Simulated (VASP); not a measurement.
# C in VASP: single point with PBE

Aim: the single point of C with PBE.

Program: VASP 6.6.1. These are calculated values, not measurements. Logs are shortened: lines on timing, memory, paths and dates and some standing lists are left out, and cuts for length are marked.

## 1. The cell of the first run

The cell holds a slab with vacuum, 17 atoms: a = 7.380 Å, b = 7.380 Å, c = 14.000 Å, α = 90.00°, β = 90.00°, γ = 120.00°.

## 2. Single point, PBE, collinear spin

INCAR

```
SYSTEM = C
ALGO = Normal
EDIFF = 1E-6
ENCUT = 520
GGA = PE
GGA_COMPAT = .FALSE.
ISIF = 2
ISMEAR = -1
ISPIN = 2
LASPH = .TRUE.
LCHARG = .FALSE.
LORBIT = 11
LREAL = .FALSE.
LWAVE = .FALSE.
MAGMOM = 0.5 0 0.5 0 0 0 0 0 0 0 0 0 0.5 0 0 0 0
NBANDS = 52
NELM = 200
NELMDL = -8
PREC = Accurate
SIGMA = 0.05
```

KPOINTS

```
k-points
0
G
  1 1 1
  0 0 0
```

POSCAR

```
C
1.0
    7.3800000000      0.0000000000      0.0000000000
   -3.6900000000      6.3912674800      0.0000000000
    0.0000000000      0.0000000000     14.0000000000
C
17
Direct
    0.2222222200      0.1111111100      0.4000000000
    0.1111111100      0.5555555600      0.4000000000
    0.2222222200      0.4444444400      0.4000000000
    0.1111111100      0.8888888900      0.4000000000
    0.2222222200      0.7777777800      0.4000000000
    0.4444444400      0.2222222200      0.4000000000
    0.5555555600      0.1111111100      0.4000000000
    0.4444444400      0.5555555600      0.4000000000
    0.5555555600      0.4444444400      0.4000000000
    0.4444444400      0.8888888900      0.4000000000
    0.5555555600      0.7777777800      0.4000000000
    0.7777777800      0.2222222200      0.4000000000
    0.8888888900      0.1111111100      0.4000000000
    0.7777777800      0.5555555600      0.4000000000
    0.8888888900      0.4444444400      0.4000000000
    0.7777777800      0.8888888900      0.4000000000
    0.8888888900      0.7777777800      0.4000000000
```

Potentials or basis: VASP PAW PBE potentials, release 64 (C).

Launch:

```console
$ cat potpaw_PBE.64/C/POTCAR > POTCAR
$ mpirun -np 1 vasp_gam > vasp.out
```

OUTCAR:

```text
SYSTEM = C
   EDIFF = 1E-6
   ENCUT = 520
   GGA = PE
   ISIF = 2
   ISMEAR = -1
   ISPIN = 2
   LASPH = .TRUE.
   LORBIT = 11
   LREAL = .FALSE.
   NELM = 200
   NELMDL = -8
   PREC = Accurate

 ion  position               nearest neighbor table
   1  0.222  0.111  0.400-   6 1.42   4 1.42
   2  0.111  0.556  0.400-  15 1.42   5 1.42   3 1.42
   3  0.222  0.444  0.400-   8 1.42   2 1.42
   4  0.111  0.889  0.400-   5 1.42  17 1.42   1 1.42
   5  0.222  0.778  0.400-   4 1.42  10 1.42   2 1.42
   6  0.444  0.222  0.400-   1 1.42   9 1.42   7 1.42
   7  0.556  0.111  0.400-  12 1.42  10 1.42   6 1.42
   8  0.444  0.556  0.400-   3 1.42  11 1.42   9 1.42
   9  0.556  0.444  0.400-  14 1.42   6 1.42   8 1.42
  10  0.444  0.889  0.400-   5 1.42   7 1.42  11 1.42
  11  0.556  0.778  0.400-  16 1.42   8 1.42  10 1.42
  12  0.778  0.222  0.400-  13 1.42   7 1.42  15 1.42
  13  0.889  0.111  0.400-  12 1.42  16 1.42
  14  0.778  0.556  0.400-   9 1.42  17 1.42  15 1.42
  15  0.889  0.444  0.400-   2 1.42  12 1.42  14 1.42
  16  0.778  0.889  0.400-  17 1.42  11 1.42  13 1.42
  17  0.889  0.778  0.400-  16 1.42   4 1.42  14 1.42

  LATTYP: Found a hexagonal cell.
 ALAT       =     7.3800000000
 C/A-ratio  =     1.8970189702

  Lattice vectors:

 A1 = (   7.3800000000,   0.0000000000,   0.0000000000)
 A2 = (  -3.6900000000,   6.3912674800,   0.0000000000)
 A3 = (   0.0000000000,   0.0000000000,  14.0000000000)

Analysis of symmetry for initial positions (statically):
=====================================================================
 Subroutine PRICEL returns:
 Original cell was already a primitive cell.

 Routine SETGRP: Setting up the symmetry group for a
 hexagonal supercell.

 Subroutine GETGRP returns: Found 12 space group operations
 (whereof  2 operations were pure point group operations)
 out of a pool of 24 trial point group operations.

The static configuration has the point symmetry C_1h.
 The point group associated with its full space group is D_3h.

Analysis of symmetry for dynamics (positions and initial velocities):
=====================================================================
 Subroutine PRICEL returns:
 Original cell was already a primitive cell.

 Routine SETGRP: Setting up the symmetry group for a
 hexagonal supercell.

 Subroutine GETGRP returns: Found 12 space group operations
 (whereof  2 operations were pure point group operations)
 out of a pool of 24 trial point group operations.

The dynamic configuration has the point symmetry C_1h.
 The point group associated with its full space group is D_3h.

Analysis of structural, dynamic, and magnetic symmetry:
=====================================================================
 Subroutine PRICEL returns:
 Original cell was already a primitive cell.

 Routine SETGRP: Setting up the symmetry group for a
 hexagonal supercell.

 Subroutine GETGRP returns: Found 12 space group operations
 (whereof  2 operations were pure point group operations)
 out of a pool of 24 trial point group operations.

The overall configuration has the point symmetry C_1h.
 The point group associated with its full space group is D_3h.

 Subroutine INISYM returns: Found 12 space group operations
 (whereof  2 operations are pure point group operations),
 and found     1 'primitive' translations

----------------------------------------------------------------------------------------

                                     Primitive cell

  volume of cell :     660.3458

  direct lattice vectors                    reciprocal lattice vectors
     7.380000000  0.000000000  0.000000000     0.135501355  0.078231744  0.000000000
    -3.690000000  6.391267480  0.000000000     0.000000000  0.156463488  0.000000000
     0.000000000  0.000000000 14.000000000     0.000000000  0.000000000  0.071428571

  length of vectors
     7.380000000  7.380000000 14.000000000     0.156463488  0.156463488  0.071428571

  position of ions in fractional coordinates (direct lattice)
     0.222222220  0.111111110  0.400000000
     0.111111110  0.555555560  0.400000000
     0.222222220  0.444444440  0.400000000
     0.111111110  0.888888890  0.400000000
     0.222222220  0.777777780  0.400000000
     0.444444440  0.222222220  0.400000000
[... 9 lines left out ...]
     0.777777780  0.888888890  0.400000000
     0.888888890  0.777777780  0.400000000

  ion indices of the primitive-cell ions
   primitive index   ion index
                 1           1
                 2           2
                 3           3
                 4           4
                 5           5
                 6           6
[... 9 lines left out ...]
                16          16
                17          17

----------------------------------------------------------------------------------------

 KPOINTS: k-points

Automatic generation of k-mesh.
 Grid dimensions read from file:
 generate k-points for:    1    1    1

 Generating k-lattice:

  Cartesian coordinates                     Fractional coordinates (reciprocal lattice)
     0.135501355  0.078231744  0.000000000     1.000000000  0.000000000  0.000000000
     0.000000000  0.156463488  0.000000000     0.000000000  1.000000000  0.000000000
     0.000000000  0.000000000  0.071428571     0.000000000  0.000000000  1.000000000

  Length of vectors
     0.156463488  0.156463488  0.071428571

  Shift w.r.t. Gamma in fractional coordinates (k-lattice)
     0.000000000  0.000000000  0.000000000

 Subroutine IBZKPT returns following result:
 ===========================================

 Found      1 irreducible k-points:

 Following reciprocal coordinates:
            Coordinates               Weight
  0.000000  0.000000  0.000000      1.000000
   k-points           NKPTS =      1   k-points in BZ     NKDIM =      1   number of bands    NBANDS=     52
   number of dos      NEDOS =    301   number of ions     NIONS =     17
   total plane-waves  NPLWV = 338688
   dimension x,y,z NGX =    56 NGY =   56 NGZ =  108
   dimension x,y,z NGXF=   112 NGYF=  112 NGZF=  216
   ions per type =              17
   NGX,Y,Z   is equivalent  to a cutoff of  12.61, 12.61, 12.82 a.u.
   NGXF,Y,Z  is equivalent  to a cutoff of  25.23, 25.23, 25.65 a.u.
 SYSTEM =  C
   PREC   = accura    normal or accurate (medium, high low for compatibility)
   ISTART =      0    job   : 0-new  1-cont  2-samecut
   ICHARG =      2    charge: 1-file 2-atom 10-const
   ISPIN  =      2    spin polarized calculation?
   LNONCOLLINEAR =      F non collinear calculations
   LSORBIT =      F    spin-orbit coupling
   LASPH  =      T    aspherical Exc in radial PAW
   ENCUT  =  520.0 eV  38.22 Ry    6.18 a.u.  13.72 13.72 26.03*2*pi/ulx,y,z
   NELM   =    200;   NELMIN=  2; NELMDL= -8     # of ELM steps
   EDIFF  = 0.1E-05   stopping-criterion for ELM
   LREAL  =      F    real-space projection
   EDIFFG = 0.1E-04   stopping-criterion for IOM
   NSW    =      0    number of steps for IOM
   IBRION =     -1    ionic relax: 0-MD 1-quasi-New 2-CG
   NFREE  =      0    steps in history (QN), initial steepest desc. (CG)
   ISIF   =      2    stress and relaxation
   ISYM   =      2    0-nonsym 1-usesym 2-fastsym
   POTIM  = 0.5000    time-step for ionic-motion
   TEBEG  =    0.0;   TEEND  =   0.0 temperature during run
   PSTRESS=    0.0 pullay stress
   NELECT =      68.0000    total number of electrons
   NUPDOWN=      -1.0000    fix difference up-down
   EMIN   =  10.00;   EMAX   =-10.00  energy-range for DOS
   EFERMI =   0.00;   METHOD = LEGACY
   ISMEAR =    -1;   SIGMA  =   0.05  broadening in eV -4-tet -1-fermi 0-gaus
   EFERMI_NEDOS =   21; number of points for ismear=-14 and -15
   IALGO  =     38    algorithm
   IMIX   =      4    mixing-type and parameters
     AMIX     =   0.40;   BMIX     =  1.00
     AMIX_MAG =   1.60;   BMIX_MAG =  1.00
  volume/ion in A,a.u.               =      38.84       262.13
  Fermi-wavevector in a.u.,A,eV,Ry     =   0.767339  1.450061  8.011237  0.588809
  Thomas-Fermi vector in A             =   1.867874
   LORBIT       =     11    0 simple, 1 ext, 2 COOP (PROOUT), +10 PAW based schemes
   GGA     = PE    functional components
   LHFCALC =     F    Hartree Fock is set to
   AEXX    =    0.0000 exact exchange contribution
   IVDW    =     0    specifies the selected vdW correction
   LEPSILON=     F    determine dielectric tensor
   LRPA    =     F    only Hartree local field effects (RPA)
 spin polarized calculation
  energy-cutoff  :      520.00
  volume of cell :      660.35
 maximum number of plane-waves:      8928
 NGX is ok and might be reduce to    54
   NGX = 27   NGY = 27   NGZ = 53

 number of electron      68.0000004 magnetization       1.9989074

 Free energy of the ion-electron system (eV)
  ---------------------------------------------------
  ext. energy  EPLUGINS =         0.00000000
  ---------------------------------------------------
  free energy    TOTEN  =      -147.11210902 eV

  energy without entropy =     -147.02077529  energy(sigma->0) =     -147.06644215

 E-fermi :  -2.0556     XC(G=0):  -3.0183

 val. band max:       -2.6356139017   @ k =   0.0000   0.0000   0.0000
 cond. band min:      -2.0376549703   @ k =   0.0000   0.0000   0.0000
 fundamental gap:      0.5979589313
 Fermi energy:        -2.0555901713

 spin component 1

 k-point     1 :       0.0000    0.0000    0.0000
  band No.  band energies     occupation
      1     -21.7907      1.00000
      2     -19.4940      1.00000
      3     -19.4642      1.00000
      4     -19.4642      1.00000
      5     -19.0913      1.00000
      6     -19.0913      1.00000
[... 38 lines left out ...]
     45       2.7946      0.00000
     46       2.7946      0.00000
 Fermi energy:        -2.0555901713

 spin component 2

 k-point     1 :       0.0000    0.0000    0.0000
  band No.  band energies     occupation
      1     -21.6806      1.00000
      2     -19.3814      1.00000
      3     -19.3814      1.00000
      4     -19.3669      1.00000
      5     -18.9841      1.00000
      6     -18.9841      1.00000
[... 38 lines left out ...]
     45       3.1221      0.00000
     46       3.1221      0.00000
 [bands above 46 left out]

------------------------ aborting loop because EDIFF is reached ----------------------------------------

  FORCE on cell =-STRESS in cart. coord.  units (eV):
  Direction    XX          YY          ZZ          XY          YZ          ZX
  --------------------------------------------------------------------------------------
  -------------------------------------------------------------------------------------
  Total       -0.2322810     -0.2322810     -0.0975235      0.0000000      0.0000000      0.0000000
  in kB       -0.5635766     -0.5635766     -0.2366183      0.0000000      0.0000000      0.0000000
  external PRESSURE =      -0.4545905 kB  Pullay stress =       0.0000000 kB

 VOLUME and BASIS-vectors are now :
 -----------------------------------------------------------------------------
  energy-cutoff  :      520.00
  volume of cell :      660.35
      direct lattice vectors                 reciprocal lattice vectors
     7.380000000  0.000000000  0.000000000     0.135501355  0.078231744  0.000000000
    -3.690000000  6.391267480  0.000000000     0.000000000  0.156463488  0.000000000
     0.000000000  0.000000000 14.000000000     0.000000000  0.000000000  0.071428571

 POSITION                                       TOTAL-FORCE (eV/Angst)
 -----------------------------------------------------------------------------------
      1.23000      0.71014      5.60000         1.489342     -0.859872      0.000000
     -1.23000      3.55070      5.60000         0.323349     -2.109950     -0.000000
      0.00000      2.84056      5.60000        -0.000000      1.719745      0.000000
     -2.46000      5.68113      5.60000        -1.665596      1.335003      0.000000
     -1.23000      4.97099      5.60000         1.238798      0.715220     -0.000000
      2.46000      1.42028      5.60000        -1.988945      0.774947      0.000000
[... 9 lines left out ...]
      2.46000      5.68113      5.60000         1.665596      1.335003     -0.000000
      3.69000      4.97099      5.60000        -0.000000     -0.583517     -0.000000
 -----------------------------------------------------------------------------------
    total drift:                               -0.000000     -0.000042     -0.000003

  FREE ENERGIE OF THE ION-ELECTRON SYSTEM (eV)
  ---------------------------------------------------
  free  energy   TOTEN  =      -147.1121090201 eV

  energy  without entropy=     -147.0207752875  energy(sigma->0) =     -147.06644215

 total charge

# of ion       s       p       d       tot
------------------------------------------
    1        0.868   1.563   0.000   2.431
    2        0.856   1.791   0.000   2.647
    3        0.868   1.563   0.000   2.431
    4        0.856   1.791   0.000   2.647
    5        0.860   1.791   0.000   2.651
    6        0.856   1.791   0.000   2.647
[... 9 lines left out ...]
   16        0.856   1.791   0.000   2.647
   17        0.856   1.805   0.000   2.661
--------------------------------------------------
tot         14.604  29.817   0.000  44.421

 magnetization (x)

# of ion       s       p       d       tot
------------------------------------------
    1        0.044   0.306   0.000   0.350
    2       -0.011  -0.122   0.000  -0.133
    3        0.044   0.306   0.000   0.350
    4       -0.011  -0.122   0.000  -0.133
    5        0.013   0.177   0.000   0.190
    6       -0.011  -0.122   0.000  -0.133
[... 9 lines left out ...]
   16       -0.011  -0.122   0.000  -0.133
   17        0.012   0.164   0.000   0.176
--------------------------------------------------
tot          0.125   1.095   0.000   1.220
```

It took 6.9 min on 1 thread of AMD EPYC 7R13, shared host; peak memory 0.87 GiB.

Results:

* Free energy: -147.1121 eV
* Largest force: 2.135 eV/Å
* Band gap on the k mesh: zero (filled and empty bands touch)
* Net moment: 2.00 μB per cell
* Site moments: C +0.35, -0.13, +0.19, +0.18, -0.07 μB
* Valence electrons inside the program's atomic spheres: C 2.43, 2.65, 2.66

Forces in eV/Å, atoms in the order of the input:
```
C    1.489 -0.860  0.000
C    0.323 -2.110  0.000
C    0.000  1.720  0.000
C   -1.666  1.335  0.000
C    1.239  0.715  0.000
C   -1.989  0.775  0.000
C    0.000 -1.430  0.000
C   -0.323 -2.110  0.000
C    0.505  0.292  0.000
C    0.000  0.000  0.000
C   -1.239  0.715  0.000
C    1.989  0.775  0.000
C   -1.489 -0.860  0.000
C    0.000  0.000  0.000
C   -0.505  0.292  0.000
C    1.666  1.335  0.000
C    0.000 -0.584  0.000
```

Caveat: the k points lie up to 0.98 Å⁻¹ apart.
